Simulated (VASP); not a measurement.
Computed with PBE GGA, VASP's PBE PAW potentials (set 64) (plane waves; VASP).

The input files of a VASP run:

File KPOINTS:
```
k-points along high-symmetry lines
15
Line-mode
Reciprocal
  0.000000   0.000000   0.000000 ! GAMMA
  0.500000   0.000000   0.500000 ! X

  0.500000   0.000000   0.500000 ! X
  0.625000   0.250000   0.625000 ! U

  0.375000   0.375000   0.750000 ! K
  0.000000   0.000000   0.000000 ! GAMMA

  0.000000   0.000000   0.000000 ! GAMMA
  0.500000   0.500000   0.500000 ! L

  0.500000   0.500000   0.500000 ! L
  0.500000   0.250000   0.750000 ! W

  0.500000   0.250000   0.750000 ! W
  0.500000   0.000000   0.500000 ! X
```

POSCAR:
```
Al
2.8534840
  0.0000000000   0.7071067429   0.7071067429
  0.7071067429   0.0000000000   0.7071067429
  0.7071067429   0.7071067429   0.0000000000
Al
1
Direct
  0.0000000000   0.0000000000   0.0000000000
```

INCAR:
```
SYSTEM = Al
PREC = Accurate; ENCUT = 400; LREAL = .False.
LASPH = .True.; ICHARG = 11
EDIFF = 1E-7; NELM = 100; ALGO = Normal
ISMEAR = 0; SIGMA = 0.05
GGA = PE
LWAVE = .False.; LCHARG = .False.; LORBIT = 11
```

POTCAR, in this order: Al (PBE.64 set). Program: vasp_std. Read from the step before: CHGCAR.

The resulting files:

OUTCAR:
```
 ion  position               nearest neighbor table
   1  0.000  0.000  0.000-
  LATTYP: Found a face centered cubic cell.
 ALAT       =     4.0354355542
 Subroutine PRICEL returns:
 Original cell was already a primitive cell.
 Subroutine GETGRP returns: Found 48 space group operations
The static configuration has the point symmetry O_h .
The dynamic configuration has the point symmetry O_h .
 Subroutine INISYM returns: Found 48 space group operations
   k-points           NKPTS =     90   k-points in BZ     NKDIM =     90   number of bands    NBANDS=      5
   number of dos      NEDOS =    301   number of ions     NIONS =      1
   total plane-waves  NPLWV =   8000
   dimension x,y,z NGX =    20 NGY =   20 NGZ =   20
   dimension x,y,z NGXF=    40 NGYF=   40 NGZF=   40
   ions per type =               1
   PREC   = accura    normal or accurate (medium, high low for compatibility)
   ISTART =      0    job   : 0-new  1-cont  2-samecut
   ICHARG =     11    charge: 1-file 2-atom 10-const
   ISPIN  =      1    spin polarized calculation?
   LNONCOLLINEAR =      F non collinear calculations
   LSORBIT =      F    spin-orbit coupling
   INIWAV =      1    electr: 0-lowe 1-rand  2-diag
   ENCUT  =  400.0 eV  29.40 Ry    5.42 a.u.   4.65  4.65  4.65*2*pi/ulx,y,z
   NELM   =    100;   NELMIN=  2; NELMDL= -5     # of ELM steps
   EDIFF  = 0.1E-06   stopping-criterion for ELM
   LREAL  =      F    real-space projection
   NLSPLINE    = F    spline interpolate recip. space projectors
   LMAXMIX     =    2 max onsite mixed and CHGCAR
   VOSKOWN=      0    Vosko Wilk Nusair interpolation
   EDIFFG = 0.1E-05   stopping-criterion for IOM
   NSW    =      0    number of steps for IOM
   NBLOCK =      1;   KBLOCK =      1    inner block; outer block
   IBRION =     -1    ionic relax: 0-MD 1-quasi-New 2-CG
   NFREE  =      0    steps in history (QN), initial steepest desc. (CG)
   ISIF   =      2    stress and relaxation
   ISYM   =      2    0-nonsym 1-usesym 2-fastsym
   TEIN   =    0.0    initial temperature
   TEBEG  =    0.0;   TEEND  =   0.0 temperature during run
   SMASS  =  -3.00    Nose mass-parameter (am)
...
```

**OSZICAR**
```
       N       E                     dE             d eps       ncg     rms          rms(c)
DAV:   1    -0.198835373399E+01   -0.19884E+01   -0.64856E+02  1055   0.228E+02
DAV:   2    -0.338459768474E+01   -0.13962E+01   -0.12836E+01  1205   0.242E+01
DAV:   3    -0.339580448558E+01   -0.11207E-01   -0.11043E-01  1195   0.242E+00
DAV:   4    -0.339584806554E+01   -0.43580E-04   -0.43575E-04  1275   0.145E-01
DAV:   5    -0.339584823567E+01   -0.17012E-06   -0.17023E-06  1250   0.708E-03
DAV:   6    -0.339584823739E+01   -0.17251E-08   -0.18591E-08  1270   0.652E-04
   1 F= -.33958482E+01 E0= -.33949166E+01  d E =-.186331E-02
```

**OUTCAR**
```
 val. band max:        7.1491508495   @ k =   0.5000   0.1429   0.6429

 cond. band min:       7.1941155271   @ k =   0.5000   0.2500   0.7500



 k-point     1 :       0.0000    0.0000    0.0000
  band No.  band energies     occupation
      1      -3.1188      2.00000
      2      20.6910      0.00000
      3      20.6910      0.00000
      4      20.6910      0.00000
      5      22.2128      0.00000

 k-point     2 :       0.0357    0.0000    0.0357
  band No.  band energies     occupation
      1      -3.0724      2.00000
      2      20.1530      0.00000
      3      20.1530      0.00000
      4      20.3358      0.00000
      5      22.0980      0.00000

 k-point     3 :       0.0714    0.0000    0.0714
  band No.  band energies     occupation
      1      -2.9333      2.00000
      2      19.2742      0.00000
      3      19.2742      0.00000
      4      19.5536      0.00000
      5      21.7799      0.00000

 k-point     4 :       0.1071    0.0000    0.1071
  band No.  band energies     occupation
      1      -2.7019      2.00000
      2      18.4028      0.00000
      3      18.4028      0.00000
      4      18.6614      0.00000
      5      21.3194      0.00000

 k-point     5 :       0.1429    0.0000    0.1429
  band No.  band energies     occupation
      1      -2.3785      2.00000
      2      17.5896      0.00000
      3      17.5896      0.00000
      4      17.7816      0.00000
      5      20.7790      0.00000

 k-point     6 :       0.1786    0.0000    0.1786
  band No.  band energies     occupation
      1      -1.9639      2.00000
      2      16.8468      0.00000
      3      16.8468      0.00000
      4      16.9565      0.00000
      5      19.9227      0.00000

 k-point     7 :       0.2143    0.0000    0.2143
  band No.  band energies     occupation
      1      -1.4588      2.00000
      2      16.1793      0.00000
      3      16.1793      0.00000
      4      16.2038      0.00000
...
```

The density is held fixed in this step, so its total energy and stress have no physical meaning.

The compound is Al in the fcc structure. It was relaxed first. It is a metal: the "val. band max" and "cond. band min" in the log are only the highest level counted as filled and the lowest counted as empty among the k-points of this path, and the space between them is no real band gap. The occupations come from filling the states on this path alone, so they don't give the crystal's true Fermi level. That has to be taken from the self-consistent run on a regular k-mesh.
